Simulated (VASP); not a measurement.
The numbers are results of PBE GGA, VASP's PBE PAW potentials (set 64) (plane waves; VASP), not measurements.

The input files of a VASP run:

File KPOINTS:
```
Automatic mesh
0
Gamma
1 1 1
0 0 0
```

### INCAR
```
! general
SYSTEM     = Ga36N35
PREC       = Normal
ENCUT      = 400
LREAL      = Auto
LASPH      = .TRUE.
ISYM       = 0
NELECT     = 281.0

! electronic loop
EDIFF      = 1E-6
NELM       = 100
NELMIN     = 4
ALGO       = Fast
LMAXMIX    = 4

! smearing
ISMEAR     = 0
SIGMA      = 0.05

! functional
GGA        = PE

! spin
ISPIN      = 2
NUPDOWN    = 1

! output
LWAVE      = .TRUE.
LCHARG     = .FALSE.
LORBIT     = 11

! other
LHYPERFINE = .TRUE.
```

POSCAR:
```
Ga36N35
1.0
  9.7351913568   0.0000000000   0.0000000000
 -4.8675956784   8.4309217911   0.0000000000
  0.0000000000   0.0000000000  10.5595626730
Ga N
36 35
Cart
  1.6129212806   0.9354185165   2.6367605900
 -0.0053639644   1.8720430907   5.2870848126
  1.6192578879   0.9381771200   7.9179598466
 -0.0003996870   1.8749615074  10.5574841202
 -0.0086759641   3.7425407994   2.6371872787
 -1.6225355170   4.6914376055   5.2844971041
 -0.0025357530   3.7464454342   7.9189736692
 -1.6228027164   4.6856379112   0.0024453096
 -1.6232841260   6.5594578760   2.6431450389
 -3.2407314616   7.4928249672   5.2846594521
 -1.6226025769   6.5591182026   7.9251781134
 -3.2444777749   7.4955491624   0.0015722460
  4.8763148852   0.9355165192   2.6369065380
  3.2455673220   1.8585888757   5.2830892621
  4.8701830396   0.9384950729   7.9180746101
  3.2447223950   1.8734171556  10.5551261171
  3.2437061014   3.7487454706   2.5646070761
  1.6076800176   4.6943847598   5.2843993236
  3.2445241130   3.7495994344   7.9279934248
  1.6207343071   4.6859758976  10.5550938228
  1.6234180516   6.5681340710   2.6367333991
 -0.0039943544   7.4929760973   5.2849623595
  1.6227930976   6.5628033788   7.9196409565
 -0.0009277876   7.4953275640   0.0016854488
  8.1122182492   0.9374008362   2.6411134202
  6.4967341430   1.8718153673   5.2875271062
  8.1127350827   0.9381828581   7.9242922949
  6.4896308850   1.8746874957  10.5569354897
  6.4962749822   3.7421113670   2.6368728624
  4.8832238707   4.6945164702   5.2846547869
  6.4924957624   3.7463678798   7.9192199520
  4.8688010187   4.6858639138  10.5554971379
  4.8655902066   6.5679483311   2.6368957450
  3.2450309942   7.5032792883   5.2884056091
  4.8670649581   6.5621739953   7.9193843654
  3.2448448837   7.4952425930  10.5577537238
  1.6250290237   0.9519544493   4.6242750498
 -0.0016479401   1.8745797654   1.9825694905
  1.6272310447   0.9400585578   9.9053574722
 -0.0008528169   1.8749695682   7.2688438725
  0.0126336596   3.7442219463   4.6245161531
 -1.6236041811   4.6851170497   1.9882594232
  0.0033986935   3.7521013206   9.9061064947
 -1.6226466774   4.6849533869   7.2670415273
 -1.6222901508   6.5594991260   4.6276661467
 -3.2462430747   7.4960977709   1.9876249371
 -1.6227918184   6.5586564393   9.9078469124
 -3.2457045556   7.4963315949   7.2670572357
  4.8662999848   0.9519589759   4.6244335245
  3.2444948325   1.8776309733   2.0035808333
  4.8618574840   0.9397876942   9.9053052890
  3.2448240693   1.8870653392   7.2563049747
  1.6234095046   4.6841750139   2.0035092469
  3.2446541586   3.7486447387   9.9148393629
  1.6313912862   4.6806659251   7.2576045718
  1.6333318326   6.5507047109   4.6244442784
 -0.0000958303   7.4962795812   1.9876110354
  1.6207772407   6.5536179038   9.9064955671
  0.0003306008   7.4966923161   7.2673399775
  8.1131186099   0.9384258938   4.6260726252
  6.4907022725   1.8742877343   1.9821770422
  8.1122837588   0.9377596604   9.9057102450
  6.4909770843   1.8748556985   7.2693285480
  6.4776227615   3.7437277720   4.6244803815
  4.8644805671   4.6838276793   2.0035988479
  6.4862328778   3.7520374698   9.9062354545
  4.8583128089   4.6799966305   7.2577754910
  4.8566663388   6.5504195131   4.6246509026
  3.2445550032   7.4958999579   1.9827086835
  4.8687361614   6.5535479347   9.9063730054
  3.2449726157   7.4962001695   7.2699602242
```

POTCAR, in this order: Ga N (PBE.64 set). Program: vasp_gam. Read from the step before: WAVECAR. The INCAR's line for the spin-polarised start is left out here.

Output of the run:

### OUTCAR
```
 ion  position               nearest neighbor table
   1  0.221  0.111  0.250-  38 1.98  46 1.98  37 1.99  50 1.99  33 3.23  12 3.23   4 3.23  25 3.24
                             5 3.24  16 3.24   2 3.24  14 3.24  10 3.24   9 3.25  17 3.25  13 3.26
   2  0.110  0.222  0.501-  60 1.98  40 1.98  37 1.99  41 1.99   3 3.23   7 3.23  27 3.23  26 3.23
                            34 3.23  25 3.24   1 3.24   5 3.24  10 3.25   6 3.25  18 3.25  14 3.25
   3  0.222  0.111  0.750-  40 1.98  48 1.98  39 1.99  52 2.00   2 3.23  14 3.23  10 3.23   4 3.24
                            16 3.24  12 3.24  35 3.24  27 3.24   7 3.24  11 3.25  19 3.25  15 3.25
   4  0.111  0.222  1.000-  62 1.98  38 1.98  43 1.99  39 1.99  27 3.23   1 3.23   5 3.23   7 3.23
                             3 3.24  25 3.24  20 3.24  16 3.25  28 3.25  36 3.25   8 3.25  12 3.25
   5  0.221  0.444  0.250-  42 1.98  38 1.98  41 1.99  53 1.99  29 3.23   8 3.23   4 3.23  25 3.24
                             1 3.24   6 3.24   2 3.24  20 3.24  18 3.24   9 3.25  17 3.25  21 3.26
   6  0.112  0.556  0.500-  45 1.98  44 1.98  41 2.00  64 2.00  30 3.23  18 3.23   7 3.23  31 3.23
                            11 3.23   9 3.24  10 3.24  22 3.24   5 3.24  29 3.24  26 3.25   2 3.25
   7  0.222  0.444  0.750-  40 1.98  44 1.98  43 1.99  55 1.99  18 3.23   2 3.23   6 3.23   4 3.23
                            20 3.24   8 3.24  31 3.24  27 3.24   3 3.24  11 3.25  19 3.25  23 3.25
   8  0.111  0.556  0.000-  47 1.98  42 1.99  66 1.99  43 1.99   5 3.23  29 3.23  11 3.23   9 3.24
                            31 3.24   7 3.24  20 3.24  32 3.24  24 3.24  12 3.24   4 3.25  28 3.25
   9  0.222  0.778  0.250-  45 1.98  46 1.99  42 1.99  57 1.99  10 3.23   6 3.24  22 3.24  12 3.24
                             8 3.24  24 3.24  33 3.25   1 3.25  21 3.25   5 3.25  13 3.25  29 3.25
  10  0.111  0.889  0.500-  45 1.98  48 1.98  68 2.00  37 2.00  30 3.23  14 3.23   3 3.23  35 3.23
                            11 3.23   9 3.23   6 3.24  22 3.24  33 3.24   1 3.24  34 3.25   2 3.25
  11  0.222  0.778  0.751-  47 1.98  44 1.99  59 1.99  48 1.99  24 3.23  12 3.23   6 3.23  10 3.23
                            22 3.23   8 3.23  23 3.25  35 3.25   7 3.25  31 3.25   3 3.25  15 3.25
  12  0.111  0.889  0.000-  47 1.98  46 1.99  70 1.99  39 1.99   1 3.23  33 3.23  11 3.23   9 3.24
                            35 3.24   3 3.24  16 3.24  24 3.24  32 3.24   8 3.24   4 3.25  36 3.25
...
```

File OSZICAR:
```
       N       E                     dE             d eps       ncg     rms          rms(c)
DAV:   1    -0.429595265524E+03   -0.42960E+03   -0.39463E-07   390   0.138E-03    0.430E-04
RMM:   2    -0.429595265523E+03    0.17226E-08   -0.14963E-08   126   0.486E-04    0.252E-04
RMM:   3    -0.429595265522E+03    0.62937E-09   -0.58556E-09    68   0.458E-04    0.661E-05
RMM:   4    -0.429595265523E+03   -0.74397E-09   -0.47578E-09    27   0.443E-04
   1 F= -.42959527E+03 E0= -.42958109E+03  d E =-.283577E-01  mag=     1.0000
```

### OUTCAR
```
------------------------ aborting loop because EDIFF is reached ----------------------------------------
  FORCE on cell =-STRESS in cart. coord.  units (eV):
  Direction    XX          YY          ZZ          XY          YZ          ZX
  --------------------------------------------------------------------------------------
  Total      -27.1362015    -27.2866202    -32.3815434     -0.1514487      0.0150447      0.0078418
  in kB      -50.1642302    -50.4422956    -59.8608173     -0.2799695      0.0278117      0.0144964
  external PRESSURE =     -53.4891143 kB  Pullay stress =       0.0000000 kB
  volume of cell :      866.69
      direct lattice vectors                 reciprocal lattice vectors
     9.735191357  0.000000000  0.000000000     0.102720117  0.059305496  0.000000000
    -4.867595678  8.430921791  0.000000000     0.000000000  0.118610992  0.000000000
     0.000000000  0.000000000 10.559562673     0.000000000  0.000000000  0.094700892
 POSITION                                       TOTAL-FORCE (eV/Angst)
 -----------------------------------------------------------------------------------
      1.61292      0.93542      2.63676         0.001126      0.000071     -0.000530
     -0.00536      1.87204      5.28708        -0.001525      0.005393     -0.002822
      1.61926      0.93818      7.91796         0.000188     -0.000027      0.002018
     -0.00040      1.87496     10.55748         0.002440     -0.001602     -0.001424
     -0.00868      3.74254      2.63719         0.000500     -0.000745      0.001233
     -1.62254      4.69144      5.28450         0.000189     -0.000642     -0.002814
     -0.00254      3.74645      7.91897         0.000324     -0.001863     -0.001363
     -1.62280      4.68564      0.00245         0.005444      0.002851      0.000099
     -1.62328      6.55946      2.64315         0.000041     -0.001313      0.000488
     -3.24073      7.49282      5.28466        -0.000329     -0.001378      0.001442
     -1.62260      6.55912      7.92518        -0.000349      0.001010     -0.001694
     -3.24448      7.49555      0.00157         0.001583      0.003889      0.002475
      4.87631      0.93552      2.63691        -0.000351      0.001080      0.000047
      3.24557      1.85859      5.28309         0.000102     -0.006331     -0.003205
      4.87018      0.93850      7.91807         0.001081     -0.002075      0.001714
      3.24472      1.87342     10.55513        -0.000509     -0.000292      0.020426
      3.24371      3.74875      2.56461        -0.001828     -0.000005      0.001157
      1.60768      4.69438      5.28440        -0.000710      0.003828     -0.005130
      3.24452      3.74960      7.92799         0.000491      0.001277      0.000733
      1.62073      4.68598     10.55509         0.000373     -0.000424      0.005310
      1.62342      6.56813      2.63673         0.001421     -0.002895     -0.002089
     -0.00399      7.49298      5.28496        -0.000754     -0.002591      0.000259
      1.62279      6.56280      7.91964         0.000770      0.000727      0.001040
     -0.00093      7.49533      0.00169        -0.001114     -0.001937      0.000971
      8.11222      0.93740      2.64111         0.001188      0.000888     -0.002114
      6.49673      1.87182      5.28753         0.000940      0.003978     -0.001977
      8.11274      0.93818      7.92429        -0.000994     -0.003749     -0.000599
      6.48963      1.87469     10.55694         0.000420      0.001325      0.000552
      6.49627      3.74211      2.63687         0.001265     -0.000399      0.000345
      4.88322      4.69452      5.28465        -0.000780     -0.000372     -0.001294
      6.49250      3.74637      7.91922        -0.003684     -0.001860     -0.001266
      4.86880      4.68586     10.55550        -0.001313     -0.000044     -0.010350
      4.86559      6.56795      2.63690        -0.000517      0.000644     -0.002089
      3.24503      7.50328      5.28841         0.000369      0.001152     -0.001950
      4.86706      6.56217      7.91938         0.001244      0.000668      0.000871
      3.24484      7.49524     10.55775         0.000291      0.001499     -0.001958
      1.62503      0.95195      4.62428        -0.001676     -0.000570      0.000852
     -0.00165      1.87458      1.98257         0.001774      0.000300      0.000713
      1.62723      0.94006      9.90536         0.000068     -0.001634      0.001856
     -0.00085      1.87497      7.26884        -0.000900      0.000455      0.000974
      0.01263      3.74422      4.62452        -0.000929     -0.001700      0.001632
     -1.62360      4.68512      1.98826        -0.000761     -0.001030     -0.000691
      0.00340      3.75210      9.90611        -0.001661      0.001144     -0.000494
     -1.62265      4.68495      7.26704        -0.000728      0.000217     -0.000293
     -1.62229      6.55950      4.62767        -0.002173     -0.001187      0.000510
     -3.24624      7.49610      1.98762         0.001188      0.001004      0.000615
     -1.62279      6.55866      9.90785        -0.000331     -0.000983     -0.000838
     -3.24570      7.49633      7.26706         0.000182     -0.000799      0.000846
      4.86630      0.95196      4.62443        -0.001599     -0.000842      0.000894
      3.24449      1.87763      2.00358         0.001041      0.001226     -0.001879
      4.86186      0.93979      9.90531         0.001512     -0.001011      0.001888
      3.24482      1.88707      7.25630         0.000031     -0.000886      0.002868
      1.62341      4.68418      2.00351        -0.000222     -0.001771     -0.000575
      3.24465      3.74864      9.91484         0.001224      0.000570     -0.001420
      1.63139      4.68067      7.25760        -0.001742      0.001305     -0.000436
      1.63333      6.55070      4.62444         0.001012     -0.000217      0.001173
     -0.00010      7.49628      1.98761        -0.000782     -0.001014      0.001552
      1.62078      6.55362      9.90650         0.000488      0.001016     -0.001103
      0.00033      7.49669      7.26734        -0.000005     -0.001725     -0.001226
      8.11312      0.93843      4.62607        -0.000578      0.000628     -0.000990
      6.49070      1.87429      1.98218        -0.000340      0.001131      0.000908
      8.11228      0.93776      9.90571         0.000707      0.002846     -0.002170
      6.49098      1.87486      7.26933        -0.000594      0.000120     -0.000862
      6.47762      3.74373      4.62448        -0.000923     -0.000363     -0.000106
      4.86448      4.68383      2.00360         0.000101     -0.000414      0.002623
      6.48623      3.75204      9.90624        -0.001599      0.000581      0.000157
      4.85831      4.68000      7.25778        -0.000021      0.001707     -0.000935
      4.85667      6.55042      4.62465        -0.000460      0.000140     -0.000868
      3.24456      7.49590      1.98271         0.001194      0.000263     -0.000543
      4.86874      6.55355      9.90637        -0.000054      0.000091      0.000235
      3.24497      7.49620      7.26996         0.000523      0.001669     -0.001380
 -----------------------------------------------------------------------------------
    total drift:                                0.017569      0.017453     -0.505669
  FREE ENERGIE OF THE ION-ELECTRON SYSTEM (eV)
  ---------------------------------------------------
  free  energy   TOTEN  =      -429.5952655229 eV

  energy  without entropy=     -429.5669078191  energy(sigma->0) =     -429.58108667

 total charge

# of ion       s       p       d       tot
------------------------------------------
    1        0.982   1.335   0.354   2.671
    2        0.982   1.335   0.355   2.672
    3        0.985   1.328   0.350   2.663
    4        0.984   1.330   0.350   2.665
    5        0.982   1.335   0.354   2.671
    6        0.993   1.313   0.342   2.648
    7        0.985   1.328   0.350   2.663
    8        0.983   1.331   0.351   2.665
    9        0.983   1.332   0.352   2.667
   10        0.993   1.312   0.342   2.647
   11        0.984   1.332   0.351   2.667
   12        0.983   1.331   0.351   2.665
   13        0.982   1.335   0.354   2.671
...
```
(Selected blocks of OUTCAR.)

At this cut-off the stress carries a Pulay error, which pulls relaxed volumes low. The cell is charged, with a uniform compensating background.  The supercell is sampled at Γ alone, which is coarse: total energies, pressure and levels can be off, energies of defects by several tenths of an eV. The run has a spin-polarised start.

The cell is a supercell of wurtzite GaN with one N atom removed, at charge +2. The unpaired spin is spread over the N atoms of the host, with almost none on the Ga atoms around the vacancy: this state is in effect a hole in the valence band, not one bound at the vacancy, and its energy shouldn't be taken for that of a localised +2 vacancy.
